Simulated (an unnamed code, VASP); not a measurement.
# GaAs (GaAs(110)) in two plane-wave programs, part 2 of 3

Wanted: the spread between two codes on one cell, functional and k mesh.  The structure shown is the end of the VASP relaxation below.

VASP 6.6.1 and the unnamed code.

So far: The structure; VASP: relaxation, PBE.

## (3) the unnamed code: single point, PBE

Level of this step: the unnamed code beside VASP: Kohn-Sham DFT, plane waves, PBE (unnamed code).

The unnamed code runs on its default PAW (the set named soft_2) files.

The same cell, functional, mesh and smearing now go to the unnamed code, which takes its cutoff from its data sets.

The input, input.yaml:

```yaml
crystal:
  lattice:
    - [4.11418771, 0.0, 0.0]
    - [0.0, 5.81834006, 0.0]
    - [0.0, 0.0, 32.2185721]
  atoms:
    - { symbol: Ga, position: [0.0, 0.0598207, 0.26272885] }
    - { symbol: Ga, position: [0.5, 0.48486345, 0.30811003] }
    - { symbol: Ga, position: [0.0, 0.99145297, 0.37458738] }
    - { symbol: Ga, position: [0.5, 0.49144081, 0.43662408] }
    - { symbol: Ga, position: [0.0, 0.99347172, 0.5] }
    - { symbol: Ga, position: [0.5, 0.49144081, 0.56337592] }
    - { symbol: Ga, position: [0.0, 0.99145297, 0.62541262] }
    - { symbol: Ga, position: [0.5, 0.48486345, 0.69188997] }
    - { symbol: Ga, position: [0.0, 0.0598207, 0.73727115] }
    - { symbol: As, position: [0.0, 0.73368727, 0.31152774] }
    - { symbol: As, position: [0.5, 0.26499655, 0.2408892] }
    - { symbol: As, position: [0.0, 0.73958822, 0.43730724] }
    - { symbol: As, position: [0.5, 0.24167052, 0.37317112] }
    - { symbol: As, position: [0.0, 0.73958822, 0.56269276] }
    - { symbol: As, position: [0.5, 0.2414873, 0.5] }
    - { symbol: As, position: [0.0, 0.73368727, 0.68847226] }
    - { symbol: As, position: [0.5, 0.24167052, 0.62682888] }
    - { symbol: As, position: [0.5, 0.26499655, 0.7591108] }
hamiltonian:
  xc: pbe
  pseudopotentials: { kind: paw }
kpoints:
  mp_grid: { grid: [6, 4, 1] }
scf:
  occupations: { method: gaussian, width: 0.03 }
  n_extra_bands: 8
efield:
  axis: 3
  dipole_correction: true
  ramp_width: 0.04
output:
  forces: true
  eigenvalues: true
  write_density: true
  write_potential: true
  elf: true
  volumetric_format: npy
```

Started as:

```bash
> dft run input.yaml --threads 8 --pin off --max-ram 18432MiB --backend cpu --events-out ev --progress --plain --runs-dir out
```

Numbers of over 12 decimals in the logs are rounded to 6 here.

Output:

```text
scf.n_extra_bands = 8 over 126 filled bands (N_el = 252.0): the run solves 134 bands
Engine: dft, aarch64-unknown-linux-gnu
Pseudopotentials: kind: paw
Pseudopotential: Ga, paw, valence charge 13, recommended cutoff 420 eV (normal), Ga.paw
Pseudopotential: As, paw, valence charge 15, recommended cutoff 420 eV (normal), As.paw
Functional definition: PBE
  parameter kappa = 0.804
  parameter beta = 0.066725
  exchange = pbe_x(kappa = kappa, mu = beta*pi^2/3)
  correlation = pbe_c(beta = beta)
Crystal: 18 atoms, lattice volume = 771.240 Å³
Basis set: ecut = 420 eV, 15041 PW (Γ), exchange–correlation on 60×80×432 points (8 copies of the dense FFT grid, shifted against one another)
Bands: 134, of which v1, the nominal top of the filled ones, is band 126 counted from 1 (125 counted from 0)
Symmetry: 2 space group operations
k-points: 12 of 24 (time reversal used)
Non-local potential: Ga, projectors of the file, l = 0: 2, l = 1: 2, l = 2: 3, l = 3: 1
Non-local potential: As, projectors of the file, l = 0: 2, l = 1: 2, l = 2: 3, l = 3: 1
PAW form: soft (Blöchl's): semilocal exchange-correlation on the pseudo side does not see the compensation charge
PAW one-centre angular grid: Ga, 590 points (default); XC on 64 Gauss nodes
PAW one-centre angular grid: As, 590 points (default); XC on 64 Gauss nodes
Initial density: superposition of atomic densities (neutral atoms: chi_scale 0, normalization atom), corrected by the library's trained network
Initial wavefunctions: pseudopotential atomic-orbital guess
Functional: x = pbe(κ = 0.804, μ = 0.219515), c = pbe(β = 0.066725)
SCF iter   1: F=—  HF=-77756.980651 eV  |F-HF|=—  |Δ(HF+E_count)|=         —  Δρ=1.65e-3  dr2=1.13e-1  ethr=1.77e-3  p=0.000 e·Å  D=1.14e-13 V/Å  ΔV_dip=-0.00 eV  dr2_dipole=1.27e-10  V_vac-E_F(+/−)=4.54/4.54 eV  ⟨swp⟩=6.2  Hψ=5971  notcnv=0  defer=1
efield: sawtooth ramp at fractional position 0.9800 (placed from the atoms, in the widest stretch of the axis that holds none; the zero of the levels goes with the place), width 0.0400; the density the first Hamiltonian is built on has a dipole p = 0.000 e·Å; the dipole correction subtracts the counter field D = 1.14e-13 V/Å, which shifts the + side's vacuum level by -0.00 eV against the − side's; the planar-averaged density in the ramp window peaks in size at 9.2e-6 e/Å³
preconditioner: auto → Resta (q_TF=auto, 2.264 Å⁻¹)  ε∞=2.9  [insulator: Δε(μ)=0.515 eV  Ē_g=12.401 eV  σ=0.030 eV  W_gap=1.00  n_scr=164 (ndim 8)  ℏωp=17.0 eV  f_vac=0.432  D(μ)=0.00/eV (n_scr^D=0)  ε∞_Penn≈2.9  vacuum switching on, ρ_ref=1.1e-2 e/Å³]
SCF iter   2: F=—  HF=-77756.968784 eV  |F-HF|=—  |Δ(HF+E_count)|=   1.19e-2  Δρ=1.02e-3  dr2=9.21e-2  ethr=4.49e-5  p=0.000 e·Å  D=1.06e-6 V/Å  ΔV_dip=-0.00 eV  dr2_dipole=2.83e-10  V_vac-E_F(+/−)=4.80/4.80 eV  ⟨swp⟩=3.8  Hψ=3207  notcnv=0  defer=25
SCF iter   3: F=—  HF=-77756.960430 eV  |F-HF|=—  |Δ(HF+E_count)|=   8.35e-3  Δρ=6.28e-4  dr2=5.08e-3  ethr=3.65e-5  p=0.000 e·Å  D=2.08e-7 V/Å  ΔV_dip=-0.00 eV  dr2_dipole=3.19e-11  V_vac-E_F(+/−)=4.66/4.66 eV  ⟨swp⟩=2.5  Hψ=1862  notcnv=0  defer=25
SCF iter   4: F=—  HF=-77756.961531 eV  |F-HF|=—  |Δ(HF+E_count)|=   1.10e-3  Δρ=2.95e-4  dr2=7.59e-4  ethr=2.01e-6  p=0.000 e·Å  D=2.19e-6 V/Å  ΔV_dip=-0.00 eV  dr2_dipole=1.38e-9  V_vac-E_F(+/−)=4.66/4.66 eV  ⟨swp⟩=2.0  Hψ=2646  notcnv=0  defer=25
SCF iter   5: F=—  HF=-77756.961228 eV  |F-HF|=—  |Δ(HF+E_count)|=   3.02e-4  Δρ=1.15e-4  dr2=1.22e-4  ethr=3.01e-7  p=-0.000 e·Å  D=-1.31e-6 V/Å  ΔV_dip=0.00 eV  dr2_dipole=7.96e-10  V_vac-E_F(+/−)=4.66/4.66 eV  ⟨swp⟩=2.0  Hψ=2675  notcnv=0  defer=25
SCF iter   6: F=—  HF=-77756.961312 eV  |F-HF|=—  |Δ(HF+E_count)|=   8.34e-5  Δρ=5.27e-5  dr2=1.94e-5  ethr=4.85e-8  p=0.000 e·Å  D=1.04e-5 V/Å  ΔV_dip=-0.00 eV  dr2_dipole=4.66e-8  V_vac-E_F(+/−)=4.66/4.66 eV  ⟨swp⟩=2.0  Hψ=3095  notcnv=0  defer=25
SCF iter   7: F=—  HF=-77756.961409 eV  |F-HF|=—  |Δ(HF+E_count)|=   9.78e-5  Δρ=1.72e-5  dr2=5.32e-6  ethr=7.69e-9  p=-0.000 e·Å  D=-2.32e-5 V/Å  ΔV_dip=0.00 eV  dr2_dipole=2.35e-7  V_vac-E_F(+/−)=4.66/4.65 eV  ⟨swp⟩=2.0  Hψ=3120  notcnv=0  defer=25
SCF iter   8: F=—  HF=-77756.961410 eV  |F-HF|=—  |Δ(HF+E_count)|=   5.16e-7  Δρ=7.31e-6  dr2=1.20e-6  ethr=2.11e-9  p=0.000 e·Å  D=4.49e-5 V/Å  ΔV_dip=-0.00 eV  dr2_dipole=8.77e-7  V_vac-E_F(+/−)=4.65/4.66 eV  ⟨swp⟩=2.0  Hψ=2978  notcnv=0  defer=25
SCF iter   9: F=—  HF=-77756.961410 eV  |F-HF|=—  |Δ(HF+E_count)|=   3.47e-7  Δρ=4.22e-6  dr2=1.44e-6  ethr=4.74e-10  p=-0.000 e·Å  D=-5.69e-5 V/Å  ΔV_dip=0.00 eV  dr2_dipole=1.41e-6  V_vac-E_F(+/−)=4.66/4.65 eV  ⟨swp⟩=2.0  Hψ=2241  notcnv=0  defer=25
SCF iter  10: F=—  HF=-77756.961410 eV  |F-HF|=—  |Δ(HF+E_count)|=   4.64e-8  Δρ=1.97e-6  dr2=1.13e-7  ethr=4.74e-10  p=-0.000 e·Å  D=-1.20e-5 V/Å  ΔV_dip=0.00 eV  dr2_dipole=6.23e-8  V_vac-E_F(+/−)=4.65/4.65 eV  ⟨swp⟩=2.0  Hψ=1799  notcnv=0  defer=25
SCF iter  11: F=-77756.961410 eV  HF=-77756.961410 eV  |F-HF|=1.36e-8  |Δ(HF+E_count)|=   1.32e-8  Δρ=1.04e-6  dr2=3.13e-8  ethr=3.97e-11  p=-0.000 e·Å  D=-3.13e-6 V/Å  ΔV_dip=0.00 eV  dr2_dipole=4.30e-9  V_vac-E_F(+/−)=4.65/4.65 eV  ⟨swp⟩=13.2  Hψ=11637  notcnv=0
SCF 1 converged in 11 iterations: F = -77756.961410 eV  dr2 = 3.13e-8
  greatest PAW one-centre occupation: 0.999 electrons in one spin orbital (limit 2), on the As atom at site 17 (counted from 0), in its partial waves of l = 2
WARN: The output density's exchange-correlation potential varies sharply where the density is thin. Do not read a vacuum level from v_tot or v_xc, or from such a field of the output density. On a cell that repeats whose density bears no net charge and no dipole along the vacuum's axis use v_es (v_loc + v_h of the components); under efield.dipole_correction with no amplitude use v_es + v_field, which holds any externa [...]
SCF converged after 11 iterations
Free energy (F): -77756.961410 eV
Harris-Foulkes:  -77756.961410 eV  (|F-HF|=1.36e-8)
Internal energy: -77756.961410 eV  (E = F + TS)
E sigma→0 (E₀):  -77756.961410 eV
Fermi energy:    2.225256 eV
Dipole field:    D = 0.000042 V/Å  (p = 0.000178 e·Å, saw-weighted, corrected)
Work function:   Φ+ = 4.6534 eV   Φ− = 4.6547 eV
Levels:          The Fermi level and band energies are counted from a zero that moves with the ramp; work functions are not
--- Per-component energies (eV) ---
  E_band       = -4325.022414
  E_kinetic    = 1954.117139
  E_local      = -283443.236526  (includes V_loc(G=0)·N_el)
  E_nonlocal   = -2214.920371
  E_hartree    = 141107.204751
  E_xc         = -1326.008442
  E_vxc        = -1222.956139  (∫ρ·V_xc dr)
  E_paw        = -34415.720205  (= ΣΔE_a)
  E_vpaw       = -1612.371919  (= ΣTr[D̂ρ^β])
  E_aug_tail   = -0.001000  (compensation charges beyond the density's cutoff)
  E_efield     = 0.000000  (sawtooth field / dipole correction)
  E_vefield    = 0.000000  (∫n·V_field dr)
  E_ewald      = 100581.603244
  E_smearing   = -0.000000  (= −TS)
  E_closure    = 0.000000  (closes the sum)
  Σ components = -77756.961410   (vs F -77756.961410, Δ=0.00e0)
--- Forces (eV/Å), atoms counted from 1 ---
  atom   1  Ga     0.00000000     0.01435394    -0.01069521
  atom   2  Ga    -0.00000000     0.00009950     0.00831849
  atom   3  Ga    -0.00000000    -0.00056226     0.00741356
  atom   4  Ga    -0.00000000    -0.01753403    -0.01523069
  atom   5  Ga    -0.00000000    -0.01048948     0.00001448
  atom   6  Ga    -0.00000000    -0.01753098     0.01525810
  atom   7  Ga    -0.00000000    -0.00055787    -0.00739092
  atom   8  Ga    -0.00000000     0.00010701    -0.00830075
  atom   9  Ga     0.00000000     0.01436704     0.01069929
  atom  10  As     0.00000000     0.02523081     0.00535001
  atom  11  As    -0.00000000    -0.01798010     0.09232637
  atom  12  As     0.00000000     0.01055773    -0.00513297
  atom  13  As    -0.00000000    -0.00295424     0.01429158
  atom  14  As     0.00000000     0.01055700     0.00510249
  atom  15  As    -0.00000000    -0.01194157    -0.00001653
  atom  16  As     0.00000000     0.02522607    -0.00537255
  atom  17  As    -0.00000000    -0.00295755    -0.01432045
  atom  18  As    -0.00000000    -0.01797848    -0.09233269
  max |Σ_I F_I| component: 1.84e-5 eV/Å
--- Band table (eV; the first three rows and the last of 12) ---
  k-point 0: bands = [... 122 lower, 1.7022, 1.7420, 1.8377, 1.9332, 2.5173, 3.3073, 3.4891, 3.5711, ... 4 higher]
  k-point 1: bands = [... 122 lower, 1.3884, 1.3975, 1.4926, 1.5438, 3.1903, 3.2132, 3.3767, 3.4982, ... 4 higher]
  k-point 2: bands = [... 122 lower, 0.9470, 0.9854, 1.1155, 1.1511, 2.8206, 2.9514, 3.1054, 3.4194, ... 4 higher]
  k-point 11: bands = [... 122 lower, 0.7339, 0.8686, 1.1507, 1.2689, 2.8426, 3.4254, 3.4465, 4.3973, ... 4 higher]
```

The job ended after 52 s (8 threads of Arm Neoverse N1, shared host; peak memory 4.1 GiB).

## (4) Side by side

Known differences besides the PAW data sets themselves: the data sets hold 252 valence electrons in the unnamed code (default PAW (the set named soft_2) files) and 72 in VASP; the cutoff is 420 eV in the unnamed code and 320 eV in VASP (PREC = Normal, projectors in real space); VASP leaves aspherical gradient terms in its spheres out (LASPH is not set), the unnamed code keeps them. Total energies have different zeros and are not compared.

Both answers:

| quantity | unnamed code | VASP | difference |
| --- | --- | --- | --- |
| gap on the k mesh (eV) | 0.584 | 0.616 | -0.032 |

At this near-relaxed geometry the largest component of a force difference is 76 meV/Å.

## (5) Further runs

The difference is large enough to ask for its cause, so further runs change the set-up of one program at a time, as the table lists.

| run | r.m.s. force difference (meV/Å) |
| --- | --- |
| as above | 16 |
| norm-conserving potentials (cutoff 1143 eV) | 14 |

The further unnamed-code run took 3.3 min on 8 threads of Arm Neoverse N1, shared host.

## (6) VASP: band structure, PBE

The same path points are solved in both programs, so levels can be compared one by one.

The input, INCAR:

```
SYSTEM = GaAs
PREC = Normal
ENCUT = 320
EDIFF = 1E-06
NELM = 120
ISMEAR = 0
SIGMA = 0.03
LREAL = Auto
ALGO = Fast
GGA = PE
NBANDS = 54
LORBIT = 11
LWAVE = .FALSE.
LCHARG = .TRUE.
KPAR = 2
IDIPOL = 3
LDIPOL = .TRUE.
DIPOL = 0.5 0.5 0.5
LVHAR = .TRUE.
LVACPOTAV = .TRUE.
NEDOS = 1500
```

The input, POSCAR:

```
GaAs
1.0
    4.1141877129      0.0000000000      0.0000000000
    0.0000000000      5.8183400617      0.0000000000
    0.0000000000      0.0000000000     32.2185720984
Ga As
9 9
Direct
    0.0000000000      0.0598206997      0.2627288523
    0.5000000000      0.4848634470      0.3081100286
    0.0000000000      0.9914529686      0.3745873848
    0.5000000000      0.4914408100      0.4366240809
    0.0000000000      0.9934717160      0.5000000000
    0.5000000000      0.4914408100      0.5633759191
    0.0000000000      0.9914529686      0.6254126152
    0.5000000000      0.4848634470      0.6918899714
    0.0000000000      0.0598206997      0.7372711477
    0.0000000000      0.7336872739      0.3115277440
    0.5000000000      0.2649965493      0.2408891962
    0.0000000000      0.7395882198      0.4373072364
    0.5000000000      0.2416705215      0.3731711185
    0.0000000000      0.7395882198      0.5626927636
    0.5000000000      0.2414873046      0.5000000000
    0.0000000000      0.7336872739      0.6884722560
    0.5000000000      0.2416705215      0.6268288815
    0.5000000000      0.2649965493      0.7591108038
```

The input, KPOINTS:

```
Automatic mesh
0
Gamma
6 4 1
0 0 0
```

The input, KPOINTS_OPT:

```
Line mode
14
Line-mode
Reciprocal
  0.00000000   0.00000000   0.00000000 GAMMA
  0.50000000   0.00000000   0.00000000 X

  0.50000000   0.00000000   0.00000000 X
  0.50000000   0.50000000   0.00000000 S

  0.50000000   0.50000000   0.00000000 S
  0.00000000   0.50000000   0.00000000 Y

  0.00000000   0.50000000   0.00000000 Y
  0.00000000   0.00000000   0.00000000 GAMMA

  0.00000000   0.00000000   0.00000000 GAMMA
  0.50000000   0.50000000   0.00000000 S
```

The projector-augmented-wave data sets are Ga and As (PBE family, release 64).

Started as:

```bash
> mpirun -np 4 vasp_std
```

Output:

```text
[banner, memory and clock lines left out]
running    4 mpi-ranks, on    1 nodes
[...]
LDA part: xc-table for (Slater+PW92), standard interpolation
 POSCAR, INCAR and KPOINTS ok, starting setup
[...]
entering main loop
       N       E                     dE             d eps       ncg     rms          rms(c)
DAV:   1     0.303674974438E+03    0.30367E+03   -0.18518E+04  1296   0.686E+02
DAV:   2    -0.377615163938E+02   -0.34144E+03   -0.32993E+03  1746   0.148E+02
DAV:   3    -0.731975278943E+02   -0.35436E+02   -0.34979E+02  1562   0.499E+01
DAV:   4    -0.745231994320E+02   -0.13257E+01   -0.13214E+01  1704   0.109E+01
[...]
RMM:  21    -0.728091250855E+02   -0.82333E-05   -0.59574E-07  1085   0.155E-03    0.627E-04
RMM:  22    -0.728091262853E+02   -0.11998E-05   -0.62824E-08   559   0.716E-04    0.313E-04
RMM:  23    -0.728091267764E+02   -0.49105E-06   -0.35429E-08   522   0.755E-04
|                                                                             |
[...]
|     workfunction values.                                                    |
|                                                                             |

   1 F= -.72809127E+02 E0= -.72809127E+02  d E =-.799745E-11
 Start KPOINTS_OPT (optional k-point list driver)
k-point batch [1-12\70]
       N       E                     dE             ncg
DAV:   1    -0.634001586764E+03   -0.73178E+04     1296
DAV:   2    -0.457571326200E+04   -0.39417E+04     1678
DAV:   3    -0.500369426951E+04   -0.42798E+03     1576
DAV:   4    -0.501989215605E+04   -0.16198E+02     1728
[...]
DAV:   8    -0.502038071135E+04   -0.40947E-04     1640
DAV:   9    -0.502038071330E+04   -0.19518E-05     1304
DAV:  10    -0.502038071348E+04   -0.17563E-06     1016
[...]
k-point batch [61-70\70]
       N       E                     dE             ncg
DAV:   1    -0.470758018275E+03   -0.12251E+05     1080
DAV:   2    -0.371859911629E+04   -0.32478E+04     1496
DAV:   3    -0.404051159047E+04   -0.32191E+03     1312
DAV:   4    -0.405128704651E+04   -0.10775E+02     1440
[...]
DAV:   8    -0.405162756198E+04   -0.32137E-04     1440
DAV:   9    -0.405162756346E+04   -0.14867E-05     1112
DAV:  10    -0.405162756362E+04   -0.15965E-06      976
```

(Continued in part 3 of 3.)

[Lines on the potential files, build, host, timing and source positions are cut from VASP's logs without a mark.]

[Logs are printed without paths, hosts, clocks, repeated set-up lines and the standing remarks that a program may print on its own settings, such as how far it seeks lower states.]

[Hosts, paths, dates, database ids (printed as entryN), source tags and the programs' standing remarks are cut or masked in the printed files.]
